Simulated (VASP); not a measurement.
A VASP calculation is set up with these files.

**INCAR**
```
ALGO  =  Normal
EDIFF  =  1E-6
ENCUT  =  300
GGA  =  PE
ISIF  =  2
ISMEAR  =  -1
LASPH  =  .TRUE.
LCHARG  =  .FALSE.
LMAXMIX  =  6
LREAL  =  .FALSE.
LWAVE  =  .FALSE.
NELM  =  100
PREC  =  Accurate
SIGMA  =  0.1
SYSTEM  =  Pt3Ti
```

### POSCAR
```
Pt3Ti
7.840
  0.5000000000   0.0000000000   0.0000000000
  0.0000000000   0.5000000000   0.0000000000
  0.0000000000   0.0000000000   0.5000000000
Ti Pt
1 3
direct
 -0.0100250000   0.0162850000  -0.0066300000
  0.0095220000   0.4931790000   0.5114460000
  0.5137970000  -0.0046370000   0.4903130000
  0.4867050000   0.4951720000   0.0048710000
```

KPOINTS:
```
Automatic mesh
0
G
  6 6 6
```

POTCAR, in this order: Ti_sv Pt (PBE.64 set). Program: vasp_std.

Problem. Write an equivalent input for Quantum ESPRESSO's pw.x.

Solution. One equivalent input (not run):
```
&CONTROL
  calculation = 'scf'
  pseudo_dir = './pseudo'
  outdir = './out'
  tprnfor = .true.
  tstress = .true.
/
&SYSTEM
  ibrav = 0
  nat = 4
  ntyp = 2
  ecutwfc = 84
  occupations = 'smearing'
  smearing = 'fermi-dirac'
  degauss = 0.00735
  input_dft = 'pbe'
/
&ELECTRONS
  conv_thr = 7.3e-08
  electron_maxstep = 100
/
ATOMIC_SPECIES
  Ti 47.867 Ti.upf
  Pt 195.084 Pt.upf
CELL_PARAMETERS angstrom
     3.9200000    0.0000000    0.0000000
     0.0000000    3.9200000    0.0000000
     0.0000000    0.0000000    3.9200000
ATOMIC_POSITIONS crystal
  Ti  -0.0100250  0.0162850 -0.0066300
  Pt   0.0095220  0.4931790  0.5114460
  Pt   0.5137970 -0.0046370  0.4903130
  Pt   0.4867050  0.4951720  0.0048710
K_POINTS automatic
  6 6 6 0 0 0
```
What does not carry over: the potentials are each code's own (VASP's PAW set, PseudoDojo norm-conserving files in pw.x), so ENCUT and ecutwfc are chosen apart and not converted; conv_thr bounds pw.x's estimated SCF error, while EDIFF bounds the energy change between steps.

The structure is a typed Pt3Ti crystal (Pm-3m). The cell was not relaxed at this level, atoms are displaced from their ideal sites.
